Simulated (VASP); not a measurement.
All values below come from PBE GGA, VASP's PBE PAW potentials (set 64) (plane waves; VASP).

The input files of a VASP run:

### KPOINTS
```
Automatic mesh
0
Gamma
1 1 1
0 0 0
```

INCAR:
```
# general
SYSTEM  = Mo
PREC    = Accurate
ENCUT   = 400
LREAL   = .False.
LASPH   = .True.

# electronic loop
EDIFF   = 1E-6
NELM    = 100
ALGO    = Normal
LMAXMIX = 4

# smearing
ISMEAR  = 1
SIGMA   = 0.1

# functional
GGA     = PE

# ions
ISIF    = 2

# output
LWAVE   = .False.
LCHARG  = .False.
```

File POSCAR:
```
Mo
1
   -1.5937660000     1.5980120000     1.5751330000
    1.5937660000    -1.5980120000     1.5751330000
    1.5937660000     1.5980120000    -1.5751330000
Mo
1
Direct
  0.0000000000   0.0000000000   0.0000000000
```

POTCAR, in this order: Mo_sv (PBE.64 set). Program: vasp_std.

Output

**OSZICAR**
```
       N       E                     dE             d eps       ncg     rms          rms(c)
DAV:   1     0.686924716797E+02    0.68692E+02   -0.77858E+03    22   0.113E+03
DAV:   2    -0.100397712712E+02   -0.78732E+02   -0.76346E+02    25   0.276E+02
DAV:   3    -0.107015127665E+02   -0.66174E+00   -0.66031E+00    22   0.264E+01
DAV:   4    -0.107029614682E+02   -0.14487E-02   -0.14485E-02    28   0.162E+00
DAV:   5    -0.107029689627E+02   -0.74946E-05   -0.74949E-05    22   0.107E-01    0.759E+00
DAV:   6    -0.105414553942E+02    0.16151E+00   -0.60533E-01    22   0.423E+00    0.487E+00
DAV:   7    -0.105189916047E+02    0.22464E-01   -0.62516E-01    28   0.225E+00    0.434E+00
DAV:   8    -0.104806463749E+02    0.38345E-01   -0.37106E-01    22   0.253E+00    0.196E+00
DAV:   9    -0.104764858057E+02    0.41606E-02   -0.34047E-02    28   0.720E-01    0.107E+00
DAV:  10    -0.104793077735E+02   -0.28220E-02   -0.48716E-03    28   0.932E-01    0.139E+00
DAV:  11    -0.104743835794E+02    0.49242E-02   -0.80277E-04    22   0.383E-01    0.276E-01
DAV:  12    -0.104742812087E+02    0.10237E-03   -0.47288E-05    28   0.984E-02    0.173E-02
DAV:  13    -0.104742963373E+02   -0.15129E-04   -0.20577E-06    22   0.232E-02    0.143E-02
DAV:  14    -0.104742963244E+02    0.12900E-07   -0.24403E-07    20   0.760E-03
   1 F= -.10474296E+02 E0= -.10450384E+02  d E =-.717371E-01
```

OUTCAR:
```
------------------------ aborting loop because EDIFF is reached ----------------------------------------
  FORCE on cell =-STRESS in cart. coord.  units (eV):
  Direction    XX          YY          ZZ          XY          YZ          ZX
  --------------------------------------------------------------------------------------
  Total       13.4011439     13.8650836     11.0909916      0.0000000      0.0000000      0.0000000
  in kB     1338.0447476   1384.3670693   1107.3862870      0.0000000      0.0000000      0.0000000
  external PRESSURE =    1276.5993680 kB  Pullay stress =       0.0000000 kB
  volume of cell :       16.05
      direct lattice vectors                 reciprocal lattice vectors
    -1.593766000  1.598012000  1.575133000     0.000000000  0.312888764  0.317433512
     1.593766000 -1.598012000  1.575133000     0.313722341  0.000000000  0.317433512
     1.593766000  1.598012000 -1.575133000     0.313722341  0.312888764  0.000000000
 POSITION                                       TOTAL-FORCE (eV/Angst)
 -----------------------------------------------------------------------------------
      0.00000      0.00000      0.00000        -0.000000      0.000000      0.000000
 -----------------------------------------------------------------------------------
    total drift:                                0.000000      0.000000      0.000000
  FREE ENERGIE OF THE ION-ELECTRON SYSTEM (eV)
  ---------------------------------------------------
  free  energy   TOTEN  =       -10.4742963244 eV

  energy  without entropy=      -10.4025592177  energy(sigma->0) =      -10.45038396
```
(Selected blocks of OUTCAR.)

**OUTCAR**
```
 val. band max:       11.7355068686   @ k =   0.0000   0.0000   0.0000

 cond. band min:      14.4401133525   @ k =   0.0000   0.0000   0.0000


 Fermi energy:        11.7459334451

 k-point     1 :       0.0000    0.0000    0.0000
  band No.  band energies     occupation
      1     -47.5715      2.00000
      2     -21.1667      2.00000
      3     -20.9402      2.00000
      4     -20.8887      2.00000
      5       5.2047      2.00000
      6      11.7094      1.57560
      7      11.7310      1.24898
      8      11.7355      1.17542
      9      14.4401      0.00000
     10      14.8497      0.00000
     11      26.9353      0.00000
```

The compound is Mo in the bcc structure. The cell is slightly strained, which makes it body-centred orthorhombic, and was not relaxed at this level. The k-mesh is coarse (spacing up to 2.80 per Å, 2π included), and a single k-point is far too few for a metal: the energy, the bands' filling and the stress are not converged, and the large pressure is an artefact of the mesh. The run is one of a series of settings (KPOINTS 1×1×1 Γ-centred mesh against the base run), some of them coarse on purpose.
